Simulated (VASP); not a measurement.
These are PBEsol GGA with spin-orbit coupling, VASP's PBE PAW potentials (set 64) (plane waves; VASP) values and carry that method's errors.

The input files of a VASP run:

POSCAR:
```
Te2Pd
1
    4.0386195579     0.0000000000    -0.0000000000
   -2.0193097790     3.4975475914     0.0000000000
    0.0000000000    -0.0000000000     5.0553394024
Pd Te
1 2
Direct
  1.0000000000   0.0000000000   0.0000000000
  0.3333330000   0.6666670000   0.2672912363
  0.6666670000   0.3333330000   0.7327087637
```

File KPOINTS_OPT:
```
k-points along high-symmetry lines
5
Line-mode
Reciprocal
  0.000000   0.000000   0.000000 ! GAMMA
  0.500000   0.000000   0.000000 ! M

  0.500000   0.000000   0.000000 ! M
  0.333333   0.333333   0.000000 ! K

  0.333333   0.333333   0.000000 ! K
  0.000000   0.000000   0.000000 ! GAMMA

  0.000000   0.000000   0.000000 ! GAMMA
  0.000000   0.000000   0.500000 ! A

  0.000000   0.000000   0.500000 ! A
  0.500000   0.000000   0.500000 ! L

  0.500000   0.000000   0.500000 ! L
  0.333333   0.333333   0.500000 ! H

  0.333333   0.333333   0.500000 ! H
  0.000000   0.000000   0.500000 ! A

  0.500000   0.000000   0.500000 ! L
  0.500000   0.000000   0.000000 ! M

  0.333333   0.333333   0.500000 ! H
  0.333333   0.333333   0.000000 ! K
```

File KPOINTS:
```
K-points
0
G
8 8 6
0 0 0
```

**INCAR**
```
! general
SYSTEM    =Te2Pd
PREC      =Accurate
ENCUT     =400
LREAL     =F
LASPH     =T

! electronic loop
EDIFF     =1E-6
NELM      =100
ALGO      =Normal
LMAXMIX   =4

! smearing
ISMEAR    =0
SIGMA     =0.05

! functional
GGA       =PS
GGA_COMPAT=F

! spin
MAGMOM    =9*0
LSORBIT   =T

! output
LWAVE     =F
LCHARG    =F
```

POTCAR, in this order: Pd Te (PBE.64 set). Program: vasp_ncl.

Output of the run:

OUTCAR:
```
 ion  position               nearest neighbor table
   1  0.000  0.000  0.000-   2 2.69   3 2.69   3 2.69   2 2.69   3 2.69   2 2.69
   2  0.333  0.667  0.267-   1 2.69   1 2.69   1 2.69   3 3.31   3 3.31   3 3.31   3 3.57   3 3.57
                             3 3.57
   3  0.667  0.333  0.733-   1 2.69   1 2.69   1 2.69   2 3.31   2 3.31   2 3.31   2 3.57   2 3.57
                             2 3.57
  LATTYP: Found a hexagonal cell.
 ALAT       =     4.0386195579
 C/A-ratio  =     1.2517493490
 Subroutine PRICEL returns:
 Original cell was already a primitive cell.
 Subroutine GETGRP returns: Found 12 space group operations
The static configuration has the point symmetry D_3d.
The dynamic configuration has the point symmetry D_3d.
The overall configuration has the point symmetry D_3d.
 Subroutine INISYM returns: Found 12 space group operations
 Subroutine IBZKPT returns following result:
 Found     50 irreducible k-points:

 Following reciprocal coordinates:
            Coordinates               Weight
  0.000000  0.000000  0.000000      1.000000
  0.125000  0.000000  0.000000      6.000000
  0.250000  0.000000  0.000000      6.000000
  0.375000 -0.000000  0.000000      6.000000
  0.500000  0.000000  0.000000      3.000000
  0.125000  0.125000  0.000000      6.000000
  0.250000  0.125000  0.000000     12.000000
  0.375000  0.125000  0.000000     12.000000
  0.250000  0.250000  0.000000      6.000000
  0.375000  0.250000  0.000000      6.000000
  0.000000  0.000000  0.166667      2.000000
  0.125000  0.000000  0.166667      6.000000
  0.000000  0.125000  0.166667      6.000000
  0.250000  0.000000  0.166667      6.000000
  0.000000  0.250000  0.166667      6.000000
  0.375000 -0.000000  0.166667      6.000000
  0.000000  0.375000  0.166667      6.000000
  0.500000  0.000000  0.166667      6.000000
  0.125000  0.125000  0.166667     12.000000
...
```

### OSZICAR
```
       N       E                     dE             d eps       ncg     rms          rms(c)
DAV:   1     0.991142667888E+02    0.99114E+02   -0.78554E+03  3000   0.102E+03
DAV:   2    -0.897443493381E+01   -0.10809E+03   -0.10396E+03  3600   0.216E+02
DAV:   3    -0.145758750040E+02   -0.56014E+01   -0.54911E+01  3604   0.480E+01
DAV:   4    -0.146761313393E+02   -0.10026E+00   -0.10010E+00  3454   0.710E+00
DAV:   5    -0.146785174551E+02   -0.23861E-02   -0.23860E-02  3496   0.111E+00    0.128E+01
DAV:   6    -0.145110755698E+02    0.16744E+00   -0.17564E+00  3180   0.155E+01    0.820E+00
DAV:   7    -0.144094785190E+02    0.10160E+00   -0.60210E-01  3096   0.105E+01    0.409E+00
DAV:   8    -0.143780375410E+02    0.31441E-01   -0.99826E-02  3300   0.313E+00    0.102E+00
DAV:   9    -0.143760994372E+02    0.19381E-02   -0.78926E-03  3212   0.914E-01    0.602E-01
DAV:  10    -0.143759966041E+02    0.10283E-03   -0.73379E-04  3450   0.188E-01    0.271E-01
DAV:  11    -0.143758842679E+02    0.11234E-03   -0.41607E-04  3194   0.146E-01    0.785E-02
DAV:  12    -0.143758799983E+02    0.42696E-05   -0.12119E-04  3284   0.940E-02    0.268E-02
DAV:  13    -0.143758784838E+02    0.15145E-05   -0.29780E-06  3358   0.177E-02    0.897E-03
DAV:  14    -0.143758788786E+02   -0.39481E-06   -0.16961E-06  2460   0.128E-02
   1 F= -.14375879E+02 E0= -.14374672E+02  d E =-.241445E-02  mag=    -0.0000    -0.0000    -0.0000
       N       E                     dE             ncg
```

### OUTCAR
```
------------------------ aborting loop because EDIFF is reached ----------------------------------------
  FORCE on cell =-STRESS in cart. coord.  units (eV):
  Direction    XX          YY          ZZ          XY          YZ          ZX
  --------------------------------------------------------------------------------------
  Total        0.1282939      0.1282939      0.1304156     -0.0000000     -0.0000000      0.0000000
  in kB        2.8785228      2.8785236      2.9261272     -0.0000000     -0.0000000      0.0000000
  external PRESSURE =       2.8943912 kB  Pullay stress =       0.0000000 kB
  volume of cell :       71.41
      direct lattice vectors                 reciprocal lattice vectors
     4.038619558  0.000000000  0.000000000     0.247609359  0.142957311  0.000000000
    -2.019309779  3.497547591  0.000000000     0.000000000  0.285914623  0.000000000
     0.000000000  0.000000000  5.055339402     0.000000000  0.000000000  0.197810655
  FREE ENERGIE OF THE ION-ELECTRON SYSTEM (eV)
  ---------------------------------------------------
  free  energy   TOTEN  =       -14.3758788786 eV

  energy  without entropy=      -14.3734644329  energy(sigma->0) =      -14.37467166

 Ion:    1  E_soc:     -0.0592590

 Ion:    2  E_soc:     -0.2193182

 Ion:    3  E_soc:     -0.2193182
```
(Selected blocks of OUTCAR.)

The structure comes from a measured Te2Pd entry (P-3m1) of the Crystallography Open Database, whose conditions weren't checked. It was relaxed first.
